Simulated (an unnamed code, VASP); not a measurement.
# Cross-check of TeW (linear W-Te chain) between VASP and the unnamed code

Aim: how closely do two programs agree when they are given the same cell, functional and k mesh? The structure shown is the end of the unnamed-code relaxation below.

Calculated with the unnamed code; plane waves, with VASP 6.6.1 beside it; PBE.

## 1. Starting point

The cell holds 2 atoms: 1 W and 1 Te. Its edges and angles: a = 7.500 Å, b = 7.500 Å, c = 5.177 Å, α = 90.0°, β = 90.0°, γ = 90.0°. Vacuum lies along a and b. The structure's axis is c.

## 2. The unnamed code: relaxation, PBE

The unnamed code runs on its default PAW (the set named soft_2) files.

This run makes the geometry at which the two programs are then compared.

input.yaml reads:

```yaml
crystal:
  lattice:
    - [7.5, 0.0, 0.0]
    - [0.0, 7.5, 0.0]
    - [0.0, 0.0, 5.82]
  atoms:
    - { symbol: W, position: [0.5, 0.5, 0.0], spin: 2.0 }
    - { symbol: Te, position: [0.5, 0.5, 0.5] }
magnetization:
  spin_polarized: true
kpoints:
  mp_grid: { grid: [1, 1, 14] }
scf:
  occupations: { method: fermi_dirac, width: 0.05 }
hamiltonian:
  xc: pbe
relax:
  cell: { fix: [a, b, alpha, beta, gamma] }
  max_steps: 60
```

On the command line:

```sh
dft run input.yaml --threads 4 --pin off --max-ram 8192MiB --backend cpu --events-out ev --progress --plain --runs-dir out
```

Numbers of over 12 decimals in the logs are rounded to 6 here.

The log of the run:

```text
Engine: dft, x86_64-unknown-linux-gnu
Pseudopotentials: kind: paw
Pseudopotential: W, paw, valence charge 14, recommended cutoff 420 eV (normal), W.paw
Pseudopotential: Te, paw, valence charge 16, recommended cutoff 420 eV (normal), Te.paw
Functional definition: PBE
  parameter kappa = 0.804
  parameter beta = 0.066725
  exchange = pbe_x(kappa = kappa, mu = beta*pi^2/3)
  correlation = pbe_c(beta = beta)
Crystal: 2 atoms, lattice volume = 327.375 Å³
Basis set: ecut = 420 eV, 6411 PW (Γ), exchange–correlation on 108×108×80 points (8 copies of the dense FFT grid, shifted against one another)
Bands: 20, of which v1, the nominal top of the filled ones, is band 15 counted from 1 (14 counted from 0)
Symmetry: 16 space group operations
Space group: P4/mmm (ITA 123), of the structure as read, at distance tolerance 6.9e-5 Å
Magnetic group: BNS 123.339 (UNI 999), of the structure as read, at distance tolerance 6.9e-5 Å
k-points: 8 of 14
Non-local potential: W, projectors of the file, l = 0: 3, l = 1: 2, l = 2: 2, l = 3: 1
Non-local potential: Te, projectors of the file, l = 0: 2, l = 1: 2, l = 2: 2, l = 3: 2
PAW form: soft (Blöchl's): semilocal exchange-correlation on the pseudo side does not see the compensation charge
PAW one-centre angular grid: W, 590 points (default); XC on 64 Gauss nodes
PAW one-centre angular grid: Te, 590 points (default); XC on 64 Gauss nodes
Initial density: superposition of atomic densities (neutral atoms: chi_scale 0, normalization atom)
Starting moments: Σ|m| = 2 μB on 1 of 2 sites
Initial wavefunctions: pseudopotential atomic-orbital guess
Functional: x = pbe(κ = 0.804, μ = 0.219515), c = pbe(β = 0.066725)
iter 1 solved again at ethr=2.29e-3 eV; its pass at ethr=3.10e-3 eV (dr2=6.88e-1 eV) is discarded
SCF iter   1: F=—  HF=-17357.572805 eV  |F-HF|=—  |Δ(HF+E_count)|=         —  Δρ=1.01e-2 (↑8.18e-3 ↓1.01e-2)  dr2=6.88e-1  dr2_m=1.79e-1  M=2.756 μB ∫|m|=2.889 μB  β_m=0.30  ethr=2.29e-3  ⟨swp⟩=1.0  Hψ=1996  notcnv=0
Mixer restart at iter 1: flushing history
preconditioner: auto → LDOS  [metal: Δε(μ)=0.020 eV  Ē_g=4.635 eV  σ=0.050 eV  W_gap=0.10  n_scr=30 (ndim 8)  ℏωp=7.1 eV  f_vac=0.633  D(μ)=12.42/eV (n_scr^D=96)]
spin=Collinear: LDOS preconditioning applied to the charge; magnetization (m = ρ↑ − ρ↓) channel mixes plain (no charge-response kernel on spin).
SCF iter   2: F=—  HF=-17357.629346 eV  |F-HF|=—  |Δ(HF+E_count)|=   5.65e-2  Δρ=8.67e-3 (↑7.43e-3 ↓8.67e-3)  dr2=3.05e-1  dr2_m=1.64e-1  M=3.060 μB ∫|m|=3.210 μB  β_m=0.60  ethr=2.29e-3  ⟨swp⟩=1.5  Hψ=354  notcnv=0
SCF iter   3: F=—  HF=-17358.341986 eV  |F-HF|=—  |Δ(HF+E_count)|=   7.13e-1  Δρ=5.27e-3 (↑4.66e-3 ↓5.27e-3)  dr2=6.79e-2  dr2_m=6.77e-2  M=4.000 μB ∫|m|=4.288 μB  β_m=0.82  ethr=1.02e-3  ⟨swp⟩=3.0  Hψ=570  notcnv=0
SCF iter   4: F=—  HF=-17358.504396 eV  |F-HF|=—  |Δ(HF+E_count)|=         —  Δρ=3.01e-3 (↑3.01e-3 ↓2.84e-3)  dr2=1.13e-2  dr2_m=2.22e-2  M=4.000 μB ∫|m|=4.770 μB  β_m=0.82  ethr=2.26e-4  ⟨swp⟩=4.3  Hψ=906  notcnv=0  defer=1
Mixer restart at iter 4: flushing history
SCF iter   5: F=—  HF=-17358.631057 eV  |F-HF|=—  |Δ(HF+E_count)|=   1.27e-1  Δρ=5.96e-4 (↑5.81e-4 ↓5.96e-4)  dr2=1.30e-3  dr2_m=8.84e-4  M=4.000 μB ∫|m|=4.772 μB  β_m=0.89  ethr=3.78e-5  ⟨swp⟩=3.0  Hψ=791  notcnv=0
SCF iter   6: F=—  HF=-17358.634342 eV  |F-HF|=—  |Δ(HF+E_count)|=   3.29e-3  Δρ=1.77e-4 (↑1.77e-4 ↓1.22e-4)  dr2=1.01e-4  dr2_m=3.71e-5  M=4.000 μB ∫|m|=4.779 μB  β_m=0.86  ethr=4.34e-6  ⟨swp⟩=2.2  Hψ=593  notcnv=0  defer=4
SCF iter   7: F=—  HF=-17358.634380 eV  |F-HF|=—  |Δ(HF+E_count)|=   3.74e-5  Δρ=5.96e-5 (↑5.96e-5 ↓3.85e-5)  dr2=1.29e-5  dr2_m=4.99e-6  M=4.000 μB ∫|m|=4.783 μB  β_m=0.88  ethr=3.36e-7  ⟨swp⟩=2.2  Hψ=577  notcnv=0  defer=4
SCF iter   8: F=—  HF=-17358.634403 eV  |F-HF|=—  |Δ(HF+E_count)|=   2.38e-5  Δρ=1.61e-5 (↑1.61e-5 ↓1.24e-5)  dr2=1.16e-6  dr2_m=5.14e-7  M=4.000 μB ∫|m|=4.784 μB  β_m=0.85  ethr=4.29e-8  ⟨swp⟩=2.0  Hψ=590  notcnv=0  defer=4
SCF iter   9: F=—  HF=-17358.634404 eV  |F-HF|=—  |Δ(HF+E_count)|=   6.72e-7  Δρ=5.11e-6 (↑5.11e-6 ↓3.66e-6)  dr2=3.63e-8  dr2_m=5.52e-8  M=4.000 μB ∫|m|=4.785 μB  β_m=0.92  ethr=3.87e-9  ⟨swp⟩=2.4  Hψ=545  notcnv=0  defer=4
SCF iter  10: F=-17358.634404 eV  HF=-17358.634404 eV  |F-HF|=3.86e-10  |Δ(HF+E_count)|=   6.21e-8  Δρ=6.25e-7 (↑6.25e-7 ↓3.51e-7)  dr2=1.45e-9  dr2_m=5.88e-10  M=4.000 μB ∫|m|=4.785 μB  ethr=1.21e-10  ⟨swp⟩=2.9  Hψ=1213  notcnv=0
SCF 1 converged in 10 iterations: F = -17358.634404 eV  dr2 = 1.45e-9
  greatest PAW one-centre occupation: 1.000 electrons in one spin orbital (limit 2), on the W atom at site 0 (counted from 0), in its partial waves of l = 0
[...]
SCF iter   4: F=—  HF=-17359.466033 eV  |F-HF|=—  |Δ(HF+E_count)|=   1.68e-4  Δρ=3.03e-5 (↑3.03e-5 ↓2.43e-5)  dr2=7.61e-6  dr2_m=8.50e-7  M=4.000 μB ∫|m|=4.342 μB  β_m=0.72  ethr=5.92e-7  ⟨swp⟩=2.0  Hψ=589  notcnv=0
SCF iter   5: F=—  HF=-17359.466034 eV  |F-HF|=—  |Δ(HF+E_count)|=   1.23e-6  Δρ=7.66e-6 (↑7.66e-6 ↓6.57e-6)  dr2=5.51e-7  dr2_m=4.83e-8  M=4.000 μB ∫|m|=4.343 μB  β_m=0.77  ethr=2.54e-8  ⟨swp⟩=2.0  Hψ=404  notcnv=0
SCF iter   6: F=—  HF=-17359.466035 eV  |F-HF|=—  |Δ(HF+E_count)|=   5.46e-7  Δρ=2.52e-6 (↑2.52e-6 ↓1.82e-6)  dr2=5.77e-8  dr2_m=4.55e-9  M=4.000 μB ∫|m|=4.343 μB  β_m=0.89  ethr=1.84e-9  ⟨swp⟩=2.1  Hψ=490  notcnv=0
SCF iter   7: F=-17359.466035 eV  HF=-17359.466035 eV  |F-HF|=2.76e-10  |Δ(HF+E_count)|=   4.75e-8  Δρ=5.05e-7 (↑5.05e-7 ↓2.88e-7)  dr2=1.57e-9  dr2_m=1.33e-10  M=4.000 μB ∫|m|=4.343 μB  ethr=1.92e-10  ⟨swp⟩=2.3  Hψ=1024  notcnv=0
SCF 4 converged in 7 iterations: F = -17359.466035 eV  dr2 = 1.57e-9
relax step   4: F+E_penalty+E_count = -17359.46603473 eV  Δ(F+E_penalty+E_count) = -1.280e-2 eV  max|allowed force component| = 1.893e-29 eV/Å  Δτ_max = 0.0000 Å  P = +0.276 GPa  Ω = 288.928 Å³  energy of the carried Pulay correction = +1.240e-3 eV  fix = [a, b, alpha, beta, gamma]  reactions: a +0.039, b +0.039 GPa  (7 SCF iters, dr2 threshold 2.00e-7 eV, accepted)
[...]
relax step   5: F+E_penalty+E_count = -17359.47107878 eV  Δ(F+E_penalty+E_count) = -5.044e-3 eV  max|allowed force component| = 9.466e-30 eV/Å  Δτ_max = 0.0000 Å  P = +0.021 GPa  Ω = 291.203 Å³  energy of the carried Pulay correction = +1.161e-3 eV  fix = [a, b, alpha, beta, gamma]  reactions: a +0.040, b +0.040 GPa  (6 SCF iters, dr2 threshold 2.00e-7 eV, accepted)
[...]
relax step   6: F+E_penalty+E_count = -17359.47014798 eV  Δ(F+E_penalty+E_count) = +9.308e-4 eV  max|allowed force component| = 3.155e-29 eV/Å  Δτ_max = 0.0000 Å  P = +0.020 GPa  Ω = 291.203 Å³  fix = [a, b, alpha, beta, gamma]  reactions: a +0.039, b +0.039 GPa  stress off target by 1.99e-2 GPa on what of the cell is left free  SCF on the basis re-selected at this cell (its energy is not comparable with the rows above)  (7 SCF iters)
basis re-selected at this cell: Δ(F+E_penalty+E_count) = +9.308e-4 eV, ΔP = -0.001 GPa vs the last step (what re-selecting the basis moved, of the pressure what is left beyond the Pulay correction that the steps carried, after the strain that the cell walked since its last selection, with what the two solves' SCF thresholds leave and, on support functions, any second-order correction that the steps lacked; it is no measure of the basis error at this ecutwfc). The dense FFT grid was sized anew with the basis: this SCF ran on 54×54×36 points, the steps before it on 54×54×40, so part of this shift can come from that change (see relax.cell in the input reference). [rest of the remark cut]
SCF converged after 7 iterations
Magnetization: 4.0000 μB (17.0000 up, 13.0000 down)
Absolute magnetization: 4.3651 μB (∫|ρ↑−ρ↓|, with the PAW one-centre terms)
Spin contamination: 0.0696 ħ² per cell (⟨S²⟩ above its minimum at these occupations)
Per-site moments (μB) at R_I (Å): [(2.429197, 1.067744), (-0.099174, 1.067744)]
Free energy (F): -17359.470148 eV
Harris-Foulkes:  -17359.470148 eV  (|F-HF|=3.64e-12)
Internal energy: -17359.468827 eV  (E = F + TS)
E sigma→0 (E₀):  -17359.469488 eV
Entropy (-TS):   -0.001321 eV (-0.660 meV/atom)
Fermi energy:    -1.342292 eV
--- Per-component energies (eV) ---
  E_band       = -828.771635
  E_kinetic    = 627.592859
  E_local      = -6000.066219  (includes V_loc(G=0)·N_el)
  E_nonlocal   = -304.258209
  E_hartree    = 2846.312132
  E_xc         = -386.381989
  E_vxc        = -336.463042  (∫ρ·V_xc dr)
  E_paw        = -13227.174585  (= ΣΔE_a)
  E_vpaw       = -508.200994  (= ΣTr[D̂ρ^β])
  E_aug_tail   = -0.000254  (compensation charges beyond the density's cutoff)
  E_ewald      = -915.492563
  E_smearing   = -0.001321  (= −TS)
  E_closure    = 0.000000  (closes the sum)
  Σ components = -17359.470148   (vs F -17359.470148, Δ=0.00e0)
--- Forces (eV/Å), atoms counted from 1 ---
  atom   1  W      0.00000000    -0.00000000     0.00000000
  atom   2  Te     0.00000000     0.00000000     0.00000000
  max |Σ_I F_I| component: 1.64e-28 eV/Å
--- Stress (GPa, compression-positive) ---
        0.039390       0.000000       0.000000
        0.000000       0.039390       0.000000
        0.000000       0.000000      -0.019929
  P = ⅓ Tr σ = 0.0196 GPa (0.196 kbar)
--- Relaxed structure (5 steps of the walk, 5 accepted, 1 SCFs on fresh bases) ---
  F+E_penalty+E_count = -17359.47014798 eV   max|allowed force component| = 3.155e-29 eV/Å   (the final SCF, on the basis selected at the relaxed cell)
  cell:  # Å, volume = 291.2029 Å³
    - [7.5, 0.0, 0.0]
    - [0.0, 7.5, 0.0]
    - [0.0, 0.0, 5.176940]
  atoms:
    - { symbol: W, position: [0.5, 0.5, 0.0] }
    - { symbol: Te, position: [0.5, 0.5, 0.5] }
```

Run time: 11 s. Hardware: 4 threads of Intel Xeon Platinum 8488C (Sapphire Rapids), shared host; peak memory 0.71 GiB.

## 3. VASP: single point, PBE

The same cell, functional, mesh and smearing now go to VASP, with its own data sets.

Lines of VASP's logs that name or quote its potential files are left out.

INCAR reads:

```
SYSTEM = TeW
PREC = Accurate
ENCUT = 600
EDIFF = 1E-06
NELM = 200
ISMEAR = -1
SIGMA = 0.05
LREAL = .FALSE.
ALGO = Normal
GGA = PE
NBANDS = 15
ISPIN = 2
MAGMOM = 2.43 -0.1
LASPH = .TRUE.
LMAXMIX = 4
LORBIT = 11
LWAVE = .FALSE.
LCHARG = .FALSE.
ISIF = 2
GGA_COMPAT = .FALSE.
```

POSCAR reads:

```
TeW
1.0
    7.5000000000      0.0000000000      0.0000000000
    0.0000000000      7.5000000000      0.0000000000
    0.0000000000      0.0000000000      5.1769396143
W Te
1 1
Direct
    0.5000000000      0.5000000000      0.0000000000
    0.5000000000      0.5000000000      0.5000000000
```

KPOINTS reads:

```
Automatic mesh
0
Gamma
1 1 14
0 0 0
```

Potentials, in the order of the species: W and Te (PBE family, release 64).

On the command line:

```sh
mpirun -np 1 vasp_std
```

The log of the run:

```text
[banner, memory and clock lines left out]
running    1 mpi-ranks, on    1 nodes
 distrk:  each k-point on    1 cores,    1 groups
 distr:  one band on    1 cores,    1 groups

 POSCAR found type information on POSCAR W Te
 POSCAR found :  2 types and       2 ions
 LDA part: xc-table for (Slater+PW92), standard interpolation
 POSCAR, INCAR and KPOINTS ok, starting setup
 FFT: planning ... GRIDC
 FFT: planning ... GRID_SOFT
 FFT: planning ... GRID
 WAVECAR not read
 entering main loop
       N       E                     dE             d eps       ncg     rms          rms(c)
DAV:   1     0.514268911081E+02    0.51427E+02   -0.33554E+03   480   0.555E+02
DAV:   2    -0.136816285967E+01   -0.52795E+02   -0.47111E+02   652   0.914E+01
DAV:   3    -0.105161731517E+02   -0.91480E+01   -0.86762E+01   707   0.383E+01
DAV:   4    -0.107207548894E+02   -0.20458E+00   -0.20165E+00   536   0.702E+00
DAV:   5    -0.107276065125E+02   -0.68516E-02   -0.68293E-02   734   0.123E+00    0.871E+00
DAV:   6    -0.104822409412E+02    0.24537E+00   -0.37323E+00   501   0.710E+00    0.466E+00
DAV:   7    -0.105676004959E+02   -0.85360E-01   -0.46293E-01   501   0.312E+00    0.291E+00
DAV:   8    -0.107299853111E+02   -0.16238E+00   -0.16521E-01   494   0.159E+00    0.136E+00
DAV:   9    -0.107901989169E+02   -0.60214E-01   -0.44118E-02   501   0.999E-01    0.621E-01
DAV:  10    -0.107880033582E+02    0.21956E-02   -0.10686E-02   487   0.471E-01    0.193E-01
DAV:  11    -0.107932022866E+02   -0.51989E-02   -0.26838E-03   480   0.247E-01    0.909E-02
DAV:  12    -0.107946676548E+02   -0.14654E-02   -0.79602E-04   511   0.139E-01    0.475E-02
DAV:  13    -0.107951625399E+02   -0.49489E-03   -0.32347E-04   494   0.953E-02    0.263E-02
DAV:  14    -0.107952947289E+02   -0.13219E-03   -0.73978E-05   480   0.615E-02    0.162E-02
DAV:  15    -0.107953402757E+02   -0.45547E-04   -0.53511E-05   480   0.439E-02    0.747E-03
DAV:  16    -0.107954126618E+02   -0.72386E-04   -0.20161E-05   480   0.296E-02    0.367E-03
DAV:  17    -0.107954636849E+02   -0.51023E-04   -0.21326E-05   480   0.269E-02    0.247E-03
DAV:  18    -0.107954646704E+02   -0.98551E-06   -0.21053E-06   480   0.962E-03
   1 F= -.10795465E+02 E0= -.10794800E+02  d E =-.132969E-02  mag=     3.9999
```

Hardware: 1 MPI rank of Intel Xeon Platinum 8375C at 2.90GHz (Ice Lake), shared host.

OUTCAR, selected parts (step 3):

```text
ion  position               nearest neighbor table
   1  0.500  0.500  0.000-   2 2.59   2 2.59
   2  0.500  0.500  0.500-   1 2.59   1 2.59

  LATTYP: Found a simple tetragonal cell.
 ALAT       =     7.5000000000
 C/A-ratio  =     0.6902586152

 Subroutine GETGRP returns: Found 16 space group operations
 (whereof 16 operations were pure point group operations)

The static configuration has the point symmetry D_4h.

 Found      8 irreducible k-points:

   k-points           NKPTS =      8   k-points in BZ     NKDIM =      8   number of bands    NBANDS=     15

   dimension x,y,z NGX =    60 NGY =   60 NGZ =   42
   dimension x,y,z NGXF=   120 NGYF=  120 NGZF=   84

   ENCUT  =  600.0 eV  44.10 Ry    6.64 a.u.  14.98 14.98 10.34*2*pi/ulx,y,z

   NELECT =      12.0000    total number of electrons

 k-points in reciprocal lattice and weights: Automatic mesh
   0.00000000  0.00000000  0.00000000       0.071
   0.00000000  0.00000000  0.07142857       0.143
   0.00000000  0.00000000  0.14285714       0.143
   0.00000000  0.00000000  0.21428571       0.143
   0.00000000  0.00000000  0.28571429       0.143
   0.00000000  0.00000000  0.35714286       0.143
   0.00000000  0.00000000  0.42857143       0.143
   0.00000000  0.00000000  0.50000000       0.071

 average (electrostatic) potential at core
       1 -48.1637       2 -96.8424

 E-fermi :  -2.4954

 spin component 1
 k-point     1 :       0.0000    0.0000    0.0000
  band No.  band energies     occupation
    ...
      5      -4.1637      1.00000
      6      -3.8748      1.00000
      7      -3.8748      1.00000
      8      -3.4858      1.00000
      9      -3.4711      1.00000
     10      -1.2926      0.00000
     11       1.0125      0.00000
     12       1.9044      0.00000
     13       1.9044      0.00000
     14       2.3200      0.00000
    ...

 k-point     2 :       0.0000    0.0000    0.0714
  band No.  band energies     occupation
    ...
      5      -4.1589      1.00000
      6      -3.6223      1.00000
      7      -3.6223      1.00000
      8      -3.4843      1.00000
      9      -3.4699      1.00000
     10      -0.9361      0.00000
     11       1.0342      0.00000
     12       1.8597      0.00000
     13       1.8597      0.00000
     14       2.3411      0.00000
    ...

 k-point     3 :       0.0000    0.0000    0.1429
  band No.  band energies     occupation
    ...
      5      -4.1506      1.00000
      6      -3.4803      1.00000
      7      -3.4664      1.00000
      8      -3.2008      1.00000
      9      -3.2008      1.00000
     10      -0.0911      0.00000
     11       1.1054      0.00000
     12       1.7179      0.00000
     13       1.7179      0.00000
     14       2.4044      0.00000
    ...

 k-point     4 :       0.0000    0.0000    0.2143
  band No.  band energies     occupation
    ...
      5      -4.1411      1.00000
      6      -3.4744      1.00000
      7      -3.4614      1.00000
      8      -2.7366      0.99204
      9      -2.7366      0.99204
     10       0.8763      0.00000
     11       1.3230      0.00000
     12       1.4684      0.00000
     13       1.4684      0.00000
     14       2.5092      0.00000
    ...

 k-point     5 :       0.0000    0.0000    0.2857
  band No.  band energies     occupation
    ...
      3      -5.2887      1.00000
      4      -5.2887      1.00000
      5      -4.1314      1.00000
      6      -3.4679      1.00000
      7      -3.4559      1.00000
      8      -2.2539      0.00793
      9      -2.2539      0.00793
     10       1.1226      0.00000
     11       1.1226      0.00000
     12       1.2361      0.00000
    ...

 k-point     6 :       0.0000    0.0000    0.3571
  band No.  band energies     occupation
    ...
      3      -5.4424      1.00000
      4      -5.4424      1.00000
      5      -4.1228      1.00000
      6      -3.4620      1.00000
      7      -3.4509      1.00000
      8      -1.7763      0.00000
      9      -1.7763      0.00000
     10       0.7207      0.00000
     11       0.7207      0.00000
     12       1.4141      0.00000
    ...

  Total        0.0678098      0.0678098     -0.3260593      0.0000000      0.0000000     -0.0000000
  in kB        0.3730848      0.3730848     -1.7939550      0.0000000      0.0000000     -0.0000000
  external PRESSURE =      -0.3492618 kB  Pullay stress =       0.0000000 kB

  energy-cutoff  :      600.00
  volume of cell :      291.20
      direct lattice vectors                 reciprocal lattice vectors
     7.500000000  0.000000000  0.000000000     0.133333333  0.000000000  0.000000000
     0.000000000  7.500000000  0.000000000     0.000000000  0.133333333  0.000000000
     0.000000000  0.000000000  5.176939614     0.000000000  0.000000000  0.193164316

 POSITION                                       TOTAL-FORCE (eV/Angst)
 -----------------------------------------------------------------------------------
      3.75000      3.75000      0.00000         0.000000      0.000000      0.000000
      3.75000      3.75000      2.58847         0.000000      0.000000      0.000000
 -----------------------------------------------------------------------------------
    total drift:                                0.000000      0.000000     -0.000000

  FREE ENERGIE OF THE ION-ELECTRON SYSTEM (eV)
  ---------------------------------------------------
  free  energy   TOTEN  =       -10.7954646704 eV

  energy  without entropy=      -10.7941349840  energy(sigma->0) =      -10.79479983

 total charge
# of ion       s       p       d       tot
------------------------------------------
    1        0.512   0.257   3.901   4.669
    2        1.348   2.089   0.030   3.468
--------------------------------------------------
tot          1.861   2.346   3.931   8.137

 magnetization (x)
# of ion       s       p       d       tot
------------------------------------------
    1        0.239   0.029   3.057   3.325
    2       -0.009  -0.144   0.024  -0.130
--------------------------------------------------
tot          0.229  -0.116   3.081   3.195

[... 6 further parts left out ...]
```

The data set W keeps the semicore shell frozen, which is cheaper and a little less accurate.

## 4. Comparison

Known differences besides the potentials themselves: VASP starts from the moments at which the unnamed code ended; the data sets hold 30 valence electrons in the unnamed code (on its default PAW (the set named soft_2) files) and 12 in VASP; the cutoff is 420 eV in the unnamed code and 600 eV in VASP; the unnamed code's pressure holds a Pulay correction, VASP's none; site moments are counted in spheres of each program's own size. Total energies have different zeros and are not compared.

Both answers:

```tsv
quantity	unnamed code	VASP	difference
pressure (GPa)	0.02	-0.03	+0.05
total moment (μB)	4.00	4.00	0.00
moment on W1 (μB)	2.43	3.33	-0.90
moment on Te2 (μB)	-0.10	-0.13	+0.03
```

## 5. What came out

| Property | Result |
| --- | --- |
| difference in total moment (single point, PBE) | 8.0e-5 μB |

What this shows: The difference in total moment is 8.0e-5 μB (single point, PBE). The data sets hold unlike numbers of valence electrons (30 in the unnamed code and 12 in VASP), so part of the differences may come from the potentials. Such differences can come from data sets, numerical settings and the points named under the comparisons, not from the functional's error against experiment.

[Lines on the potential files, build, host, timing and source positions are cut from VASP's logs without a mark.]

[Logs are printed without paths, hosts, clocks, repeated set-up lines and the standing remarks that a program may print on its own settings, such as how far it seeks lower states.]

[Hosts, paths, dates, database ids (printed as entryN), source tags and the programs' standing remarks are cut or masked in the printed files.]

[VASP runs that did not converge can be left out without a line of their own.]
